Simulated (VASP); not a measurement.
Computed with MS2 meta-GGA, VASP's PBE PAW potentials (set 64) (plane waves; VASP).

VASP input:

### KPOINTS
```
Regular mesh
0
Gamma
6 6 3
0 0 0
```

File POSCAR:
```
CdS
1
    2.0700000000    -3.5853450000     0.0000000000
    2.0700000000     3.5853450000     0.0000000000
    0.0000000000     0.0000000000     6.7200000000
Cd S
2 2
Direct
  0.6666670000   0.3333330000   0.5000000000
  0.3333330000   0.6666670000   0.0000000000
  0.6666670000   0.3333330000   0.8770000000
  0.3333330000   0.6666670000   0.3770000000
```

INCAR:
```
NSW = 60   # most ionic steps
ISMEAR = 0   # Gaussian
SYSTEM = CdS
LREAL = F   # projection in real space or not
EDIFF = 1E-6   # SCF stop (eV)
METAGGA = MS2
ISIF = 3   # ions, shape and volume
ALGO = Normal   # blocked Davidson
IBRION = 2
LMIXTAU = T
ENCUT = 520   # plane-wave cut-off (eV)
SIGMA = 0.05
LCHARG = F
LWAVE = F
LMAXMIX = 4   # l cut-off of mixed one-centre charges
NELM = 100
PREC = Accurate
LASPH = T
EDIFFG = -0.02   # ionic stop
```

POTCAR, in this order: Cd S (PBE.64 set). Program: vasp_std.

The run wrote:

**OSZICAR**
```
       N       E                     dE             d eps       ncg     rms          rms(c)
DAV:   1     0.224588258054E+03    0.22459E+03   -0.16445E+04   616   0.141E+03
DAV:   2    -0.319887340592E+02   -0.25658E+03   -0.25067E+03   658   0.357E+02
DAV:   3    -0.473648255032E+02   -0.15376E+02   -0.15280E+02   748   0.894E+01
DAV:   4    -0.475441284346E+02   -0.17930E+00   -0.17911E+00   700   0.975E+00
DAV:   5    -0.475465463569E+02   -0.24179E-02   -0.24177E-02   754   0.107E+00    0.218E+01
DAV:   6    -0.200553328583E+02    0.27491E+02   -0.65332E+01   634   0.119E+02    0.157E+01
DAV:   7    -0.166583663971E+02    0.33970E+01   -0.40624E+00   640   0.209E+01    0.881E+00
DAV:   8    -0.182577597261E+02   -0.15994E+01   -0.41023E+00   616   0.235E+01    0.335E+00
DAV:   9    -0.157636540912E+02    0.24941E+01   -0.18969E+00   616   0.151E+01    0.119E+00
DAV:  10    -0.146113527538E+02    0.11523E+01   -0.16587E+00   616   0.124E+01    0.120E+00
DAV:  11    -0.156503243709E+02   -0.10390E+01   -0.89434E-01   616   0.945E+00    0.421E-01
DAV:  12    -0.156507754310E+02   -0.45106E-03   -0.63066E-02   640   0.258E+00    0.725E-01
DAV:  13    -0.156456420499E+02    0.51334E-02   -0.90327E-02   616   0.336E+00    0.158E-01
DAV:  14    -0.156485787196E+02   -0.29367E-02   -0.11498E-03   736   0.378E-01    0.137E-01
DAV:  15    -0.156498256908E+02   -0.12470E-02   -0.42292E-04   658   0.204E-01    0.111E-01
DAV:  16    -0.156511134866E+02   -0.12878E-02   -0.50553E-04   640   0.277E-01    0.763E-02
DAV:  17    -0.156511307913E+02   -0.17305E-04   -0.14214E-04   658   0.138E-01    0.306E-02
DAV:  18    -0.156512407509E+02   -0.10996E-03   -0.73117E-05   664   0.984E-02    0.548E-03
DAV:  19    -0.156512418827E+02   -0.11319E-05   -0.13307E-05   750   0.331E-02    0.434E-03
DAV:  20    -0.156512445683E+02   -0.26856E-05   -0.99748E-07   440   0.117E-02    0.443E-03
DAV:  21    -0.156512425992E+02    0.19691E-05   -0.67000E-07   434   0.880E-03    0.282E-03
DAV:  22    -0.156512448130E+02   -0.22138E-05   -0.79820E-07   428   0.990E-03    0.120E-03
DAV:  23    -0.156512443455E+02    0.46750E-06   -0.55688E-08   356   0.301E-03
   1 F= -.15651244E+02 E0= -.15651244E+02  d E =-.156512E+02
       N       E                     dE             d eps       ncg     rms          rms(c)
DAV:   1    -0.159151156681E+02   -0.26387E+00   -0.66748E+00   634   0.297E+01    0.473E+00
DAV:   2    -0.156784469171E+02    0.23667E+00   -0.65226E-01   634   0.110E+01    0.168E+00
DAV:   3    -0.156610713438E+02    0.17376E-01   -0.88734E-02   646   0.307E+00    0.152E+00
DAV:   4    -0.156542584109E+02    0.68129E-02   -0.94167E-03   616   0.917E-01    0.486E-01
DAV:   5    -0.156428399156E+02    0.11418E-01   -0.22956E-02   622   0.188E+00    0.300E-01
DAV:   6    -0.156529111756E+02   -0.10071E-01   -0.14702E-02   616   0.142E+00    0.107E-01
DAV:   7    -0.156573136611E+02   -0.44025E-02   -0.88348E-04   640   0.331E-01    0.497E-02
DAV:   8    -0.156581736649E+02   -0.86000E-03   -0.26835E-04   672   0.153E-01    0.302E-02
DAV:   9    -0.156582958865E+02   -0.12222E-03   -0.14541E-04   640   0.129E-01    0.104E-02
DAV:  10    -0.156583259938E+02   -0.30107E-04   -0.22234E-05   622   0.576E-02    0.830E-03
DAV:  11    -0.156583323758E+02   -0.63820E-05   -0.19192E-06   476   0.166E-02    0.179E-03
DAV:  12    -0.156583305311E+02    0.18447E-05   -0.98370E-07   392   0.120E-02    0.211E-03
DAV:  13    -0.156583320597E+02   -0.15287E-05   -0.19881E-07   344   0.570E-03    0.837E-04
DAV:  14    -0.156583317294E+02    0.33037E-06   -0.17366E-08   344   0.150E-03
   2 F= -.15658332E+02 E0= -.15658332E+02  d E =-.708738E-02
       N       E                     dE             d eps       ncg     rms          rms(c)
DAV:   1    -0.156842693860E+02   -0.25937E-01   -0.60760E-01   646   0.878E+00    0.135E+00
DAV:   2    -0.156616879106E+02    0.22581E-01   -0.66358E-02   640   0.354E+00    0.473E-01
DAV:   3    -0.156601802787E+02    0.15076E-02   -0.87507E-03   640   0.941E-01    0.423E-01
DAV:   4    -0.156596701100E+02    0.51017E-03   -0.86909E-04   628   0.336E-01    0.144E-01
DAV:   5    -0.156590066928E+02    0.66342E-03   -0.17018E-03   628   0.508E-01    0.111E-01
DAV:   6    -0.156594515116E+02   -0.44482E-03   -0.10287E-03   628   0.370E-01    0.282E-02
DAV:   7    -0.156597450912E+02   -0.29358E-03   -0.49052E-05   634   0.785E-02    0.154E-02
DAV:   8    -0.156598208675E+02   -0.75776E-04   -0.22272E-05   640   0.493E-02    0.718E-03
DAV:   9    -0.156598231571E+02   -0.22896E-05   -0.35845E-06   570   0.210E-02    0.413E-03
DAV:  10    -0.156598266851E+02   -0.35280E-05   -0.61226E-07   332   0.914E-03    0.165E-03
DAV:  11    -0.156598255583E+02    0.11268E-05   -0.95186E-08   320   0.331E-03    0.296E-04
DAV:  12    -0.156598254575E+02    0.10080E-06   -0.87744E-08   326   0.305E-03
   3 F= -.15659825E+02 E0= -.15659825E+02  d E =-.858111E-02
```

OUTCAR:
```
------------------------ aborting loop because EDIFF is reached ----------------------------------------
  FORCE on cell =-STRESS in cart. coord.  units (eV):
  Direction    XX          YY          ZZ          XY          YZ          ZX
  --------------------------------------------------------------------------------------
  Total        0.0092195      0.0092195      0.0313688      0.0000000      0.0000000      0.0000000
  in kB        0.1450127      0.1450127      0.4933953      0.0000000      0.0000000      0.0000000
  external PRESSURE =       0.2611402 kB  Pullay stress =       0.0000000 kB
  volume of cell :      101.86
      direct lattice vectors                 reciprocal lattice vectors
     2.084244256 -3.610016772  0.000000000     0.239895108 -0.138503512  0.000000000
     2.084244256  3.610016772  0.000000000     0.239895108  0.138503512  0.000000000
     0.000000000  0.000000000  6.769009633     0.000000000  0.000000000  0.147732099
  FREE ENERGIE OF THE ION-ELECTRON SYSTEM (eV)
  ---------------------------------------------------
  free  energy   TOTEN  =       -15.6598254575 eV

  energy  without entropy=      -15.6598254575  energy(sigma->0) =      -15.65982546

 reached required accuracy - stopping structural energy minimisation
```
(Selected blocks of OUTCAR.)

CONTCAR:
```
CdS
   1.00000000000000
     2.0842442559723922   -3.6100167715163201    0.0000000000000000
     2.0842442559723922    3.6100167715163201    0.0000000000000000
     0.0000000000000000    0.0000000000000000    6.7690096330823151
  Cd              S
     2     2
Direct
     0.6666669999999968    0.3333330000000032    0.4999910596362745
     0.3333330000000032    0.6666669999999968    0.9999910596362744
     0.6666669999999968    0.3333330000000032    0.8770089403637280
     0.3333330000000032    0.6666669999999968    0.3770089403637279
```

**OUTCAR**
```
 val. band max:        0.8539022389   @ k =   0.0000   0.0000   0.0000

 cond. band min:       2.3722731544   @ k =   0.0000   0.0000   0.0000


 Fermi energy:         1.1115082718

 k-point     1 :       0.0000    0.0000    0.0000
  band No.  band energies     occupation
      1     -11.9523      2.00000
      2     -11.5523      2.00000
      3      -6.6981      2.00000
      4      -6.6931      2.00000
      5      -6.6930      2.00000
      6      -6.6081      2.00000
      7      -6.6079      2.00000
      8      -6.2753      2.00000
      9      -6.2753      2.00000
     10      -6.1878      2.00000
     11      -6.1878      2.00000
     12      -5.8788      2.00000
     13      -3.3769      2.00000
     14       0.1149      2.00000
     15       0.1150      2.00000
     16       0.8184      2.00000
     17       0.8539      2.00000
     18       0.8539      2.00000
     19       2.3723      0.00000
     20       3.9981      0.00000
     21       7.6922      0.00000
     22       7.6922      0.00000

 k-point     2 :       0.1667    0.0000    0.0000
  band No.  band energies     occupation
      1     -11.8654      2.00000
      2     -11.5145      2.00000
      3      -6.6683      2.00000
      4      -6.6557      2.00000
      5      -6.6202      2.00000
      6      -6.5597      2.00000
      7      -6.5542      2.00000
      8      -6.2942      2.00000
      9      -6.2733      2.00000
     10      -6.2223      2.00000
     11      -6.1804      2.00000
     12      -5.8225      2.00000
     13      -3.1936      2.00000
     14      -0.8141      2.00000
     15      -0.2835      2.00000
     16      -0.1929      2.00000
     17       0.6232      2.00000
     18       0.6690      2.00000
     19       3.4754      0.00000
     20       4.8482      0.00000
     21       6.9382      0.00000
     22       7.9968      0.00000

 k-point     3 :       0.3333   -0.0000    0.0000
  band No.  band energies     occupation
      1     -11.6765      2.00000
...
```

Energy and stress use the plane-wave basis of the starting cell.

The compound is CdS in the wurtzite structure. This run relaxes it. Symmetry was kept, so distortions that lower it aren't found. The start is a generated wurtzite cell, not one relaxed before.
